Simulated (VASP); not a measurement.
# TeRu (F-43m) in VASP: notebook

Runs on TeRu. Level: PBEsol+U. Tasks: single point.

Everything below comes from runs of VASP 6.6.1. Logs are shortened: lines on timing, memory, paths and dates and some standing lists are left out, and cuts for length are marked.

**1. The structure**

It takes space group F-43m (No. 216, cubic). Conventional cell: a = 6.228 Å, b = 6.228 Å, c = 6.228 Å, α = 90.00°, β = 90.00°, γ = 90.00°. Ru (site symmetry -43m) has 4 Te at 2.70 Å as nearest neighbours. Te (site symmetry -43m) has 4 Ru at 2.70 Å as nearest neighbours.

The cell comes from a database or a generator and needn't be the stable form of this composition.

**2. Single point, PBEsol+U, collinear spin, ferromagnetic start**

INCAR reads:

```
ALGO = Normal
EDIFF = 1E-7
ENCUT = 520
GGA = PS
ISIF = 2
ISMEAR = 0
ISPIN = 2
LASPH = T
LCHARG = F
LDAU = T
LDAUJ = 0 0
LDAUL = 2 -1
LDAUPRINT = 1
LDAUTYPE = 2
LDAUU = 2 0
LMAXMIX = 4
LORBIT = 11
LREAL = F
LWAVE = F
MAGMOM = 1 0
NELM = 100
PREC = Accurate
SIGMA = 0.05
```

KPOINTS reads:

```
k-points
0
Gamma
  5 5 5
```

POSCAR reads:

```
TeRu
1.0
    0.0000000000      3.1139297200      3.1139297200
    3.1139297200      0.0000000000      3.1139297200
    3.1139297200      3.1139297200      0.0000000000
Ru Te
1 1
Direct
    0.0000000000      0.0000000000      0.0000000000
    0.2500000000      0.2500000000      0.2500000000
```

Potentials or basis: VASP PAW PBE potentials, release 64 (Ru_pv, Te).

Launch:

```console
> cat potpaw_PBE.64/Ru_pv/POTCAR potpaw_PBE.64/Te/POTCAR > POTCAR
> mpirun -np 1 vasp_std > vasp.out
```

OUTCAR:

```text
EDIFF = 1E-7
   ENCUT = 520
   GGA = PS
   ISIF = 2
   ISMEAR = 0
   ISPIN = 2
   LASPH = T
   LORBIT = 11
   LREAL = F
   NELM = 100
   PREC = Accurate

 ion  position               nearest neighbor table
   1  0.000  0.000  0.000-   2 2.70   2 2.70   2 2.70   2 2.70
   2  0.250  0.250  0.250-   1 2.70   1 2.70   1 2.70   1 2.70

  LATTYP: Found a face centered cubic cell.
 ALAT       =     6.2278594400

  Lattice vectors:

 A1 = (   0.0000000000,   3.1139297200,   3.1139297200)
 A2 = (   3.1139297200,   0.0000000000,   3.1139297200)
 A3 = (   3.1139297200,   3.1139297200,   0.0000000000)

Analysis of symmetry for initial positions (statically):
=====================================================================
 Subroutine PRICEL returns:
 Original cell was already a primitive cell.

 Routine SETGRP: Setting up the symmetry group for a
 face centered cubic supercell.

 Subroutine GETGRP returns: Found 24 space group operations
 (whereof 24 operations were pure point group operations)
 out of a pool of 48 trial point group operations.

The static configuration has the point symmetry T_d .

Analysis of symmetry for dynamics (positions and initial velocities):
=====================================================================
 Subroutine PRICEL returns:
 Original cell was already a primitive cell.

 Routine SETGRP: Setting up the symmetry group for a
 face centered cubic supercell.

 Subroutine GETGRP returns: Found 24 space group operations
 (whereof 24 operations were pure point group operations)
 out of a pool of 48 trial point group operations.

The dynamic configuration has the point symmetry T_d .

Analysis of structural, dynamic, and magnetic symmetry:
=====================================================================
 Subroutine PRICEL returns:
 Original cell was already a primitive cell.

 Routine SETGRP: Setting up the symmetry group for a
 face centered cubic supercell.

 Subroutine GETGRP returns: Found 24 space group operations
 (whereof 24 operations were pure point group operations)
 out of a pool of 48 trial point group operations.

The overall configuration has the point symmetry T_d .

 Subroutine INISYM returns: Found 24 space group operations
 (whereof 24 operations are pure point group operations),
 and found     1 'primitive' translations

----------------------------------------------------------------------------------------

                                     Primitive cell

  volume of cell :      60.3888

  direct lattice vectors                    reciprocal lattice vectors
     0.000000000  3.113929720  3.113929720    -0.160568813  0.160568813  0.160568813
     3.113929720  0.000000000  3.113929720     0.160568813 -0.160568813  0.160568813
     3.113929720  3.113929720  0.000000000     0.160568813  0.160568813 -0.160568813

  length of vectors
     4.403761642  4.403761642  4.403761642     0.278113343  0.278113343  0.278113343

  position of ions in fractional coordinates (direct lattice)
     0.000000000  0.000000000  0.000000000
     0.250000000  0.250000000  0.250000000

  ion indices of the primitive-cell ions
   primitive index   ion index
                 1           1
                 2           2

----------------------------------------------------------------------------------------

 KPOINTS: k-points

Automatic generation of k-mesh.
 Grid dimensions read from file:
 generate k-points for:    5    5    5

 Generating k-lattice:

  Cartesian coordinates                     Fractional coordinates (reciprocal lattice)
    -0.032113763  0.032113763  0.032113763     0.200000000  0.000000000  0.000000000
[... 91 lines left out ...]
  ext. energy  EPLUGINS =         0.00000000
  ---------------------------------------------------
  free energy    TOTEN  =       -10.00734227 eV

  energy without entropy =      -10.00231562  energy(sigma->0) =      -10.00482894

atom =   1  type =  1  l = 2

 onsite density matrix

spin component  1

  0.6638 -0.0000 -0.0000 -0.0000  0.0000
 -0.0000  0.6638 -0.0000 -0.0000  0.0000
 -0.0000 -0.0000  0.7427 -0.0000  0.0000
 -0.0000 -0.0000 -0.0000  0.6638  0.0000
  0.0000  0.0000  0.0000  0.0000  0.7427

spin component  2

  0.3862 -0.0000  0.0000 -0.0000 -0.0000
 -0.0000  0.3862  0.0000 -0.0000  0.0000
  0.0000  0.0000  0.7595 -0.0000  0.0000
 -0.0000 -0.0000 -0.0000  0.3862  0.0000
 -0.0000  0.0000  0.0000  0.0000  0.7595

 occupancies and eigenvectors

  o =  0.3862  v =  0.0000  0.0000  0.0000  0.0000  0.0000  1.0000  0.0000  0.0000  0.0000  0.0000      0.0000  0.0000  0.0000  0.0000  0.0000  0.0000  0.0000  0.0000  0.0000  0.0000
  o =  0.3862  v =  0.0000  0.0000  0.0000  0.0000  0.0000  0.0000  0.2349  0.0000  0.9720  0.0000      0.0000  0.0000  0.0000  0.0000  0.0000  0.0000  0.0000  0.0000  0.0000  0.0000
  o =  0.3862  v =  0.0000  0.0000  0.0000  0.0000  0.0000  0.0000  0.9720 -0.0000 -0.2349 -0.0000      0.0000  0.0000  0.0000  0.0000  0.0000  0.0000  0.0000  0.0000  0.0000  0.0000
  o =  0.6638  v =  1.0000  0.0000  0.0000  0.0000  0.0000  0.0000  0.0000  0.0000  0.0000  0.0000      0.0000  0.0000  0.0000  0.0000  0.0000  0.0000  0.0000  0.0000  0.0000  0.0000
  o =  0.6638  v =  0.0000 -0.1089 -0.0000  0.9941 -0.0000  0.0000  0.0000  0.0000  0.0000  0.0000      0.0000  0.0000  0.0000  0.0000  0.0000  0.0000  0.0000  0.0000  0.0000  0.0000
  o =  0.6638  v =  0.0000 -0.9941  0.0000 -0.1089 -0.0000  0.0000  0.0000  0.0000  0.0000  0.0000      0.0000  0.0000  0.0000  0.0000  0.0000  0.0000  0.0000  0.0000  0.0000  0.0000
  o =  0.7427  v =  0.0000  0.0000  0.9761  0.0000 -0.2174  0.0000  0.0000  0.0000  0.0000  0.0000      0.0000  0.0000  0.0000  0.0000  0.0000  0.0000  0.0000  0.0000  0.0000  0.0000
  o =  0.7427  v =  0.0000 -0.0000  0.2174  0.0000  0.9761  0.0000  0.0000  0.0000  0.0000  0.0000      0.0000  0.0000  0.0000  0.0000  0.0000  0.0000  0.0000  0.0000  0.0000  0.0000
  o =  0.7595  v =  0.0000  0.0000  0.0000  0.0000  0.0000  0.0000  0.0000  0.9962  0.0000 -0.0874      0.0000  0.0000  0.0000  0.0000  0.0000  0.0000  0.0000  0.0000  0.0000  0.0000
  o =  0.7595  v =  0.0000  0.0000  0.0000  0.0000  0.0000  0.0000  0.0000  0.0874 -0.0000  0.9962      0.0000  0.0000  0.0000  0.0000  0.0000  0.0000  0.0000  0.0000  0.0000  0.0000

 number of electron      20.0000002 magnetization       0.8244603

 Free energy of the ion-electron system (eV)
  ---------------------------------------------------
  ext. energy  EPLUGINS =         0.00000000
  ---------------------------------------------------
  free energy    TOTEN  =       -10.00661805 eV

  energy without entropy =      -10.00404943  energy(sigma->0) =      -10.00533374

 E-fermi :   4.9362     XC(G=0):  -9.4807

 val. band max:        4.8822859379   @ k =   0.4000   0.4000   0.0000
 cond. band min:       4.9576834848   @ k =  -0.4000   0.2000   0.0000
 fundamental gap:      0.0753975469
 Fermi energy:         4.9362447847

 spin component 1

 k-point     1 :       0.0000    0.0000    0.0000
  band No.  band energies     occupation
      1     -37.2430      1.00000
      2     -37.2430      1.00000
      3     -37.2430      1.00000
      4      -7.0052      1.00000
      5       1.1167      1.00000
      6       1.1167      1.00000
      7       1.1167      1.00000
      8       3.3827      1.00000
      9       3.3827      1.00000
     10       7.0816      0.00000
     11       7.4327      0.00000
     12       7.4327      0.00000
[... 150 lines left out ...]
      1     -37.2478      1.00000
      2     -37.2454      1.00000
      3     -37.2446      1.00000
      4      -6.2625      1.00000
      5       0.7212      1.00000
      6       1.2273      1.00000
      7       1.7882      1.00000
      8       3.1786      1.00000
      9       3.2868      1.00000
     10       3.9719      1.00000
     11       4.1819      1.00000
     12       5.2542      0.00000
     13      10.4871      0.00000
     14      11.0458      0.00000
     15      11.2922      0.00000
 Fermi energy:         4.9362447847

 spin component 2

 k-point     1 :       0.0000    0.0000    0.0000
  band No.  band energies     occupation
      1     -36.6432      1.00000
      2     -36.6432      1.00000
      3     -36.6432      1.00000
      4      -7.0254      1.00000
      5       1.6790      1.00000
      6       1.6790      1.00000
      7       1.6790      1.00000
      8       3.6560      1.00000
      9       3.6560      1.00000
     10       7.2198      0.00000
     11       8.1051      0.00000
     12       8.1051      0.00000
[... 151 lines left out ...]
      2     -36.6458      1.00000
      3     -36.6450      1.00000
      4      -6.2719      1.00000
      5       0.8298      1.00000
      6       1.4055      1.00000
      7       2.1123      1.00000
      8       3.7976      1.00000
      9       3.9764      1.00000
     10       4.4216      1.00000
     11       5.2822      0.00000
     12       5.8278      0.00000
     13      10.7284      0.00000
     14      11.2146      0.00000
     15      11.4191      0.00000

------------------------ aborting loop because EDIFF is reached ----------------------------------------

  FORCE on cell =-STRESS in cart. coord.  units (eV):
  Direction    XX          YY          ZZ          XY          YZ          ZX
  --------------------------------------------------------------------------------------
  -------------------------------------------------------------------------------------
  Total       -4.6224738     -4.6224738     -4.6224738     -0.0000000      0.0000000      0.0000000
  in kB     -122.6390070   -122.6390070   -122.6390070     -0.0000000      0.0000000      0.0000000
  external PRESSURE =    -122.6390070 kB  Pullay stress =       0.0000000 kB

 VOLUME and BASIS-vectors are now :
 -----------------------------------------------------------------------------
  energy-cutoff  :      520.00
  volume of cell :       60.39
      direct lattice vectors                 reciprocal lattice vectors
     0.000000000  3.113929720  3.113929720    -0.160568813  0.160568813  0.160568813
     3.113929720  0.000000000  3.113929720     0.160568813 -0.160568813  0.160568813
     3.113929720  3.113929720  0.000000000     0.160568813  0.160568813 -0.160568813

 POSITION                                       TOTAL-FORCE (eV/Angst)
 -----------------------------------------------------------------------------------
      0.00000      0.00000      0.00000         0.000000      0.000000      0.000000
      1.55696      1.55696      1.55696        -0.000000     -0.000000     -0.000000
 -----------------------------------------------------------------------------------
    total drift:                               -0.000000     -0.000000     -0.000000

  FREE ENERGIE OF THE ION-ELECTRON SYSTEM (eV)
  ---------------------------------------------------
  free  energy   TOTEN  =       -10.0066180515 eV

  energy  without entropy=      -10.0040494300  energy(sigma->0) =      -10.00533374

 total charge

# of ion       s       p       d       tot
------------------------------------------
    1        0.273   6.107   6.107  12.486
    2        1.347   1.893   0.081   3.321
--------------------------------------------------
tot          1.620   8.000   6.188  15.808

 magnetization (x)

# of ion       s       p       d       tot
------------------------------------------
    1        0.012   0.008   0.796   0.815
    2        0.006  -0.064   0.001  -0.057
--------------------------------------------------
tot          0.017  -0.057   0.797   0.758
```

Wall time 25 s (1 thread of Intel Xeon 6975P-C (Granite Rapids), shared host); peak memory 0.23 GiB.

What came out:

| Property | Result |
| --- | --- |
| Free energy | -10.0066 eV |
| Pressure | -12.3 GPa |
| Band gap on the k mesh | none (metal or under the smearing width) |
| Net moment | 0.82 μB per cell |
| Site moments | Ru +0.81; Te -0.06 μB |
| Valence electrons inside the program's atomic spheres | Ru 12.49; Te 3.32 |

Eigenvalues of the final occupation matrices:
| site | spin | trace | eigenvalues |
| --- | --- | --- | --- |
| site 1 d | 1 | 3.48 | 0.66 0.66 0.66 0.74 0.74 |
| site 1 d | 2 | 2.68 | 0.39 0.39 0.39 0.76 0.76 |

Caveat: the PAW data sets were made with another functional, which shifts forces and pressure a little; the U is typed as a test and isn't derived for this compound.

[end of part 1 of 2]
